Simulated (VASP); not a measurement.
# TlB (F-43m) in VASP: further runs

The runs below take TlB through density of states, equation of state, elastic constants, with PBEsol+D3, r2SCAN.

Everything below comes from runs of VASP 6.6.1. Logs are shortened: lines on timing, memory, paths and dates and some standing lists are left out, and cuts for length are marked.

### Step 1. Starting point

It takes space group F-43m (No. 216, cubic). Conventional cell: a = 5.825 Å, b = 5.825 Å, c = 5.825 Å, α = 90.00°, β = 90.00°, γ = 90.00°. Tl (site symmetry -43m) is surrounded by 4 B at 2.52 Å. Around B (site symmetry -43m) lie 4 Tl at 2.52 Å.

The cell was built by a generator and needn't be a form met in nature.

### Step 2. Density of states, PBEsol+D3 (atoms moved at random, drawn with an rms of 0.1 Å)

The input, run.py:

```python
from ase import Atoms
from ase.calculators.vasp import Vasp
from ase.dft.dos import DOS

atoms = Atoms(
    ['Tl', 'B'],
    cell=[[0.0, 2.91228382, 2.91228382], [2.91228382, 0.0, 2.91228382], [2.91228382, 2.91228382, 0.0]],
    scaled_positions=[[0.740526, 0.763915, 0.748473], [0.029165, -0.028139, -0.011175]],
    pbc=True,
)
calc = Vasp(
    directory='calc',
    xc='pbesol',
    pp='PBE',
    setups='recommended',
    prec='Accurate',
    encut=520,
    ediff=1e-06,
    ismear=-1,
    sigma=0.1,
    lreal=False,
    lasph=True,
    nelm=60,
    algo='Normal',
    isif=2,
    lwave=False,
    lcharg=False,
    ivdw=11,
    lorbit=11,
    kpts=[8, 8, 8],
    gamma=True,
    nbands=15,
)
atoms.calc = calc

print('energy (eV):', atoms.get_potential_energy())
print('free energy (eV):', atoms.get_potential_energy(force_consistent=True))
print('forces (eV/A):')
print(atoms.get_forces())
print('stress (eV/A^3, Voigt):', atoms.get_stress())
print('Fermi level (eV):', calc.get_fermi_level())
dos = DOS(calc, width=0.05, window=(-10, 10), npts=201)
print('E - E_F (eV), DOS (1/eV)')
for e, g in zip(dos.get_energies(), dos.get_dos()):
    print(f'{e:8.3f} {g:10.4f}')
```

Potentials or basis: VASP PAW PBE potentials, release 64 (Tl_d, B).

The run is started by

```console
> python run.py
```

Standard output:

```text
energy (eV): -6.55196213
free energy (eV): -6.57813346
forces (eV/A):
[[-0.18227742  0.11063695  0.12972936]
 [ 0.18227742 -0.11063695 -0.12972936]]
stress (eV/A^3, Voigt): [ 0.05725012  0.05518632  0.05427254 -0.00747027  0.00406917  0.00257578]
Fermi level (eV): 2.92690067
E - E_F (eV), DOS (1/eV)
 -10.000     0.0000
  -9.900     0.0000
  -9.800     0.0000
  -9.700     0.0000
  -9.600     0.0000
  -9.500     0.0000
[... 193 lines left out ...]
   9.900     1.4866
  10.000     2.6614
```

Wall time 3.3 min (1 thread of Intel Xeon Platinum 8175M at 2.50GHz (Skylake/Cascade Lake), shared host); peak memory 0.33 GiB.

Results:

| Item | Value |
| --- | --- |
| Free energy | -6.5781 eV |
| Pressure | -8.9 GPa |
| Largest force | 0.250 eV/Å |
| Band gap on the k mesh | none (metal or under the smearing width) |
| Valence electrons inside the program's atomic spheres | Tl 11.23; B 1.47 |
| Dispersion energy per atom | -0.102 eV |

Forces in eV/Å, atoms in the order of the input:
```
Tl  -0.182  0.111  0.130
B    0.182 -0.111 -0.130
```

States per cell in windows of 1 eV (zero at the Fermi level; states under -8 eV left out):
```tsv
from (eV)	total	B2_p	Tl1_p	Tl1_s	B2_s	Tl1_d	B2_d
-8.0	0.57	0.01	0.01	0.19	0.09	0.03	0.00
-7.0	0.82	0.03	0.02	0.29	0.12	0.04	0.00
-6.0	0.26	0.01	0.01	0.10	0.03	0.01	0.00
-5.0	0.72	0.04	0.06	0.11	0.16	0.03	0.00
-4.0	0.60	0.04	0.05	0.10	0.11	0.02	0.00
-3.0	0.34	0.03	0.03	0.06	0.06	0.01	0.00
-2.0	0.76	0.14	0.12	0.03	0.04	0.02	0.00
-1.0	1.49	0.35	0.24	0.03	0.04	0.04	0.00
0.0	1.36	0.40	0.20	0.02	0.02	0.05	0.00
1.0	0.67	0.24	0.08	0.00	0.00	0.03	0.00
2.0	0.13	0.03	0.01	0.02	0.02	0.00	0.00
3.0	0.98	0.20	0.05	0.15	0.10	0.04	0.00
4.0	1.38	0.31	0.09	0.17	0.08	0.05	0.00
5.0	1.14	0.22	0.14	0.03	0.03	0.05	0.00
6.0	1.14	0.16	0.23	0.01	0.02	0.04	0.00
7.0	1.73	0.27	0.31	0.01	0.05	0.07	0.00
```

Caveat: the PAW data sets were made with another functional, which shifts forces and pressure a little; pairwise dispersion overbinds metals, which lowers pressure and volume. Spin-orbit coupling is left out, which matters for the levels of Tl.

### Step 3. Equation of state, r2SCAN, 23.22 Å³/atom (volume scaled by 0.94)

The input, INCAR:

```
SYSTEM = TlB
ALGO = Normal
EDIFF = 1E-6
ENCUT = 520
ISIF = 2
ISMEAR = -1
LASPH = .True.
LCHARG = .False.
LMIXTAU = .True.
LREAL = .False.
LWAVE = .False.
METAGGA = R2SCAN
NELM = 60
PREC = Accurate
SIGMA = 0.05
```

The input, KPOINTS:

```
k-points
0
Gamma
  8 8 8
  0 0 0
```

The input, POSCAR:

```
TlB
1.0
    0.0000000000      2.8528327747      2.8528327747
    2.8528327747      0.0000000000      2.8528327747
    2.8528327747      2.8528327747      0.0000000000
Tl B
1 1
Direct
    0.7500000000      0.7500000000      0.7500000000
    0.0000000000      0.0000000000      0.0000000000
```

Potentials or basis: VASP PAW PBE potentials, release 64 (Tl_d, B).

The run is started by

```console
> cat potpaw_PBE.64/Tl_d/POTCAR potpaw_PBE.64/B/POTCAR > POTCAR
> mpirun -np 1 vasp_std > vasp.out
```

It took 60 s on 1 thread of Intel Xeon Platinum 8375C at 2.90GHz (Ice Lake), shared host; peak memory 0.17 GiB.

It converged, with:

```yaml
Free_energy: -57.4241 eV
Pressure: -6.3 GPa
Band_gap_on_the_k_mesh: none (metal or under the smearing width)
```

Caveat: the PAW data sets were made with another functional, which shifts forces and pressure a little.

### Step 4. Equation of state, r2SCAN, 23.71 Å³/atom (volume scaled by 0.96)

The input, INCAR:

```
  PREC = Accurate
  ENCUT = 520
  EDIFF = 1E-7
  ISMEAR = -1
  SIGMA = 0.05
  LREAL = F
  LASPH = T
  NELM = 60
  ALGO = Normal
  ISIF = 2
  LWAVE = F
  LCHARG = F
  METAGGA = R2SCAN
  LMIXTAU = T
```

The input, KPOINTS:

```
regular mesh
0
Gamma
  8 8 8
```

The input, POSCAR:

```
TlB
1.0
    0.0000000000      2.8729238083      2.8729238083
    2.8729238083      0.0000000000      2.8729238083
    2.8729238083      2.8729238083      0.0000000000
Tl B
1 1
Direct
    0.7500000000      0.7500000000      0.7500000000
    0.0000000000      0.0000000000      0.0000000000
```

The run is started by

```console
> cat potpaw_PBE.64/Tl_d/POTCAR potpaw_PBE.64/B/POTCAR > POTCAR
> mpirun -np 1 vasp_std > vasp.out
```

Wall time 70 s (1 thread of Intel Xeon Platinum 8375C at 2.90GHz (Ice Lake), shared host); peak memory 0.17 GiB.

Results (log left out):

* Free energy: -57.3837 eV
* Pressure: -6.9 GPa
* Band gap on the k mesh: none (metal or under the smearing width)

Caveat: the PAW data sets were made with another functional, which shifts forces and pressure a little.

### Step 5. Equation of state, r2SCAN, 24.21 Å³/atom (volume scaled by 0.98)

The input, INCAR:

```
SYSTEM = TlB
PREC = Accurate
ENCUT = 520
EDIFF = 1E-6
ISMEAR = -1
SIGMA = 0.05
LREAL = .FALSE.
LASPH = .TRUE.
NELM = 60
ALGO = Normal
ISIF = 2
LWAVE = .FALSE.
LCHARG = .FALSE.
METAGGA = R2SCAN
LMIXTAU = .TRUE.
```

The input, KPOINTS:

```
regular mesh
0
G
  8 8 8
  0 0 0
```

The input, POSCAR:

```
TlB
1.0
    0.0000000000      2.8927377021      2.8927377021
    2.8927377021      0.0000000000      2.8927377021
    2.8927377021      2.8927377021      0.0000000000
Tl B
1 1
Direct
    0.7500000000      0.7500000000      0.7500000000
    0.0000000000      0.0000000000      0.0000000000
```

The run is started by

```console
> cat potpaw_PBE.64/Tl_d/POTCAR potpaw_PBE.64/B/POTCAR > POTCAR
> mpirun -np 1 vasp_std > vasp.out
```

Wall time 64 s (1 thread of Intel Xeon Platinum 8375C at 2.90GHz (Ice Lake), shared host); peak memory 0.17 GiB.

The run converged. Its results:

```
Free energy            : -57.3401 eV
Pressure               : -7.4 GPa
Band gap on the k mesh : none (metal or under the smearing width)
```

Caveat: the PAW data sets were made with another functional, which shifts forces and pressure a little.

### Step 6. Equation of state, r2SCAN, 25.19 Å³/atom (volume scaled by 1.02)

The input, INCAR:

```
SYSTEM = TlB
  ALGO = Normal
  EDIFF = 1E-7
  ENCUT = 520
  ISIF = 2
  ISMEAR = -1
  LASPH = .TRUE.
  LCHARG = .FALSE.
  LMIXTAU = .TRUE.
  LREAL = .FALSE.
  LWAVE = .FALSE.
  METAGGA = R2SCAN
  NELM = 100
  PREC = Accurate
  SIGMA = 0.05
```

The input, KPOINTS:

```
k-points
0
G
  8 8 8
  0 0 0
```

The input, POSCAR:

```
TlB
1.0
    0.0000000000      2.9315710299      2.9315710299
    2.9315710299      0.0000000000      2.9315710299
    2.9315710299      2.9315710299      0.0000000000
Tl B
1 1
Direct
    0.7500000000      0.7500000000      0.7500000000
    0.0000000000      0.0000000000      0.0000000000
```

Potentials or basis: VASP PAW PBE potentials, release 64 (Tl_d, B).

The run is started by

```console
> cat potpaw_PBE.64/Tl_d/POTCAR potpaw_PBE.64/B/POTCAR > POTCAR
> mpirun -np 1 vasp_std > vasp.out
```

Run time: 50 s. Hardware: 1 thread of Intel Xeon Platinum 8375C at 2.90GHz (Ice Lake), shared host; peak memory 0.19 GiB.

It converged, with:

* Free energy: -57.2452 eV
* Pressure: -8.1 GPa
* Band gap on the k mesh: none (metal or under the smearing width)

Caveat: the PAW data sets were made with another functional, which shifts forces and pressure a little.

### Step 7. Equation of state, r2SCAN, 25.69 Å³/atom (volume scaled by 1.04)

The input, INCAR:

```
SYSTEM = TlB
PREC     = Accurate       ! precision mode
ENCUT    = 520            ! plane-wave cutoff, eV
EDIFF    = 1E-6           ! SCF threshold, eV
ISMEAR   = -1             ! smearing method
SIGMA    = 0.05           ! smearing width, eV
LREAL    = .FALSE.        ! projectors in reciprocal space
LASPH    = .TRUE.         ! aspherical terms in the spheres
NELM     = 100            ! most SCF steps
ALGO     = Normal         ! electronic algorithm
ISIF     = 2              ! what is computed and relaxed
LWAVE    = .FALSE.        ! write WAVECAR
LCHARG   = .FALSE.        ! write CHGCAR
METAGGA  = R2SCAN         ! meta-GGA
LMIXTAU  = .TRUE.
```

The input, KPOINTS:

```
Automatic mesh
0
G
  8 8 8
  0 0 0
```

The input, POSCAR:

```
TlB
1.0
    0.0000000000      2.9506077388      2.9506077388
    2.9506077388      0.0000000000      2.9506077388
    2.9506077388      2.9506077388      0.0000000000
Tl B
1 1
Direct
    0.7500000000      0.7500000000      0.7500000000
    0.0000000000      0.0000000000      0.0000000000
```

The run is started by

```console
> cat potpaw_PBE.64/Tl_d/POTCAR potpaw_PBE.64/B/POTCAR > POTCAR
> mpirun -np 1 vasp_std > vasp.out
```

It took 44 s on 1 thread of Intel Xeon Platinum 8375C at 2.90GHz (Ice Lake), shared host; peak memory 0.19 GiB.

Results (log left out):

```
Free energy            : -57.1948 eV
Pressure               : -8.4 GPa
Band gap on the k mesh : none (metal or under the smearing width)
```

Caveat: the PAW data sets were made with another functional, which shifts forces and pressure a little.

### Step 8. Equation of state, r2SCAN, 26.18 Å³/atom (volume scaled by 1.06)

The input, INCAR:

```
SYSTEM = TlB
PREC = Accurate
ENCUT = 520
EDIFF = 1E-6
ISMEAR = -1
SIGMA = 0.05
LREAL = .FALSE.
LASPH = .TRUE.
NELM = 60
ALGO = Normal
ISIF = 2
LWAVE = .FALSE.
LCHARG = .FALSE.
METAGGA = R2SCAN
LMIXTAU = .TRUE.
```

The input, KPOINTS:

```
regular mesh
0
G
  8 8 8
  0 0 0
```

The input, POSCAR:

```
TlB
1.0
    0.0000000000      2.9694019254      2.9694019254
    2.9694019254      0.0000000000      2.9694019254
    2.9694019254      2.9694019254      0.0000000000
Tl B
1 1
Direct
    0.7500000000      0.7500000000      0.7500000000
    0.0000000000      0.0000000000      0.0000000000
```

The run is started by

```console
> cat potpaw_PBE.64/Tl_d/POTCAR potpaw_PBE.64/B/POTCAR > POTCAR
> mpirun -np 1 vasp_std > vasp.out
```

Wall time 48 s (1 thread of Intel Xeon Platinum 8375C at 2.90GHz (Ice Lake), shared host); peak memory 0.19 GiB.

Results (log left out):

```
Free energy            : -57.1429 eV
Pressure               : -8.6 GPa
Band gap on the k mesh : none (metal or under the smearing width)
```

Caveat: the PAW data sets were made with another functional, which shifts forces and pressure a little.

### Step 9. Elastic constants, r2SCAN

The input, POSCAR:

```
TlB
1.0
    0.0000000000      2.9122838200      2.9122838200
    2.9122838200      0.0000000000      2.9122838200
    2.9122838200      2.9122838200      0.0000000000
Tl B
1 1
Direct
    0.7500000000      0.7500000000      0.7500000000
    0.0000000000      0.0000000000      0.0000000000
```

The input, INCAR.step1:

```
PREC = Accurate
ENCUT = 600
EDIFF = 1E-8
ISMEAR = 0
SIGMA = 0.05
LREAL = F
LASPH = T
NELM = 80
ALGO = Normal
ISIF = 3
LWAVE = F
LCHARG = F
METAGGA = R2SCAN
LMIXTAU = T
IBRION = 2
NSW = 40
EDIFFG = -0.002
```

The input, INCAR.step2:

```
PREC = Accurate
ENCUT = 600
EDIFF = 1E-8
ISMEAR = 0
SIGMA = 0.05
LREAL = F
LASPH = T
NELM = 80
ALGO = Normal
ISIF = 3
LWAVE = F
LCHARG = F
METAGGA = R2SCAN
LMIXTAU = T
IBRION = 6
NFREE = 2
POTIM = 0.015
NSW = 1
```

The input, KPOINTS:

```
Automatic mesh
0
Gamma
  6 6 6
```

Potentials or basis: VASP PAW PBE potentials, release 64 (Tl_d, B).

The run is started by

```console
> cat potpaw_PBE.64/Tl_d/POTCAR potpaw_PBE.64/B/POTCAR > POTCAR
> cp INCAR.step1 INCAR
> mpirun -np 1 vasp_std > vasp.out
> cp CONTCAR POSCAR
> cp INCAR.step2 INCAR
> mpirun -np 1 vasp_std > vasp.out
```

Wall time 23 min (1 thread of Intel Xeon Platinum 8375C at 2.90GHz (Ice Lake), shared host); peak memory 0.25 GiB.

The run converged. Its results:

```
Relaxed volume                                          : 19.97 Å³/atom
Relaxed cell                                            : a = 3.837 Å, b = 3.837 Å, c = 3.837 Å, α = 60.00°, β = 60.00°, γ = 60.00°
Space group after relaxing (to 0.05 Å)                  : F-43m (No. 216)
Elastic constants C11, C12, C44                         : 42, 79, -31 GPa
Voigt bulk modulus                                      : 67 GPa
Highest phonon frequency at Γ, LO-TO splitting left out : 276 cm⁻¹
```

Step by step:
| step | energy change (eV) | largest force (eV/Å) | pressure (GPa) | volume (Å³) |
| --- | --- | --- | --- | --- |
| 1 | 0.0000 | 0.0000 | -6.88 | 49.40 |
| 2 | -0.2493 | 0.0000 | -3.20 | 42.20 |
| 3 | -0.2731 | 0.0000 | 0.13 | 39.87 |
| 4 | -0.2731 | 0.0000 | -0.16 | 40.04 |
| 5 | -0.2731 | 0.0000 | -0.16 | 40.04 |
| 6 | -0.2731 | 0.0000 | -0.14 | 40.03 |
| 7 | -0.2731 | 0.0000 | -0.15 | 40.03 |
| 8 | -0.2731 | 0.0000 | -0.15 | 40.03 |
| 9 | -0.2731 | 0.0000 | -0.14 | 40.03 |
| 10 | -0.2731 | 0.0000 | -0.14 | 40.03 |
| 11 | -0.2731 | 0.0000 | -0.14 | 40.03 |
| 12 | -0.2731 | 0.0000 | -0.13 | 40.03 |
| 13 | -0.2731 | 0.0000 | -0.12 | 40.02 |
| 14 | -0.2731 | 0.0000 | -0.09 | 40.00 |
| 15 | -0.2731 | 0.0000 | -0.04 | 39.97 |
| 16 | -0.2731 | 0.0000 | 0.06 | 39.91 |
| 17 | -0.2731 | 0.0000 | 0.00 | 39.95 |

Final structure:
```
Tl B
1.0
     0.00000    2.71321    2.71321
     2.71321    0.00000    2.71321
     2.71321    2.71321    0.00000
Tl B
1 1
Direct
  0.75000 0.75000 0.75000
  0.00000 0.00000 0.00000
```

Phonon frequencies in cm⁻¹ (negative: imaginary):
| q point | frequencies |
| --- | --- |
| (0.000, 0.000, 0.000) | 0 0 0 276 276 276 |

Elastic tensor in Voigt notation (GPa, in the Cartesian axes of the cell as first typed):
```
 42  79  79   0   0   0
 79  42  79   0   0   0
 79  79  42   0   0   0
  0   0   0 -31   0   0
  0   0   0   0 -31   0
  0   0   0   0   0 -31
```

Clamped-ion elastic tensor (GPa):
```
42 79 79  0  0  0
79 42 79  0  0  0
79 79 42  0  0  0
 0  0  0 60  0  0
 0  0  0  0 60  0
 0  0  0  0  0 60
```

Caveat: the volume moved by over 15 % at a fixed basis, so the end points are rough; the elastic tensor has a negative eigenvalue, so either the cell is unstable as it stands or the mesh is too thin; the PAW data sets were made with another functional, which shifts forces and pressure a little.

### Step 10. Equation of state, r2SCAN

No new run: the results of the series are fitted here.

What came out:

| Quantity | Value |
| --- | --- |
| Equilibrium volume | outside the volumes run |

Energy against volume, from the lowest point:
| volume (Å³/atom) | energy (meV/atom) |
| --- | --- |
| 23.218 | 0.00 |
| 23.712 | 20.27 |
| 24.206 | 42.17 |
| 24.700 | 65.42 |
| 25.194 | 89.81 |
| 25.688 | 115.14 |
| 26.182 | 141.24 |

Caveat: the PAW data sets were made with another functional, which shifts forces and pressure a little.
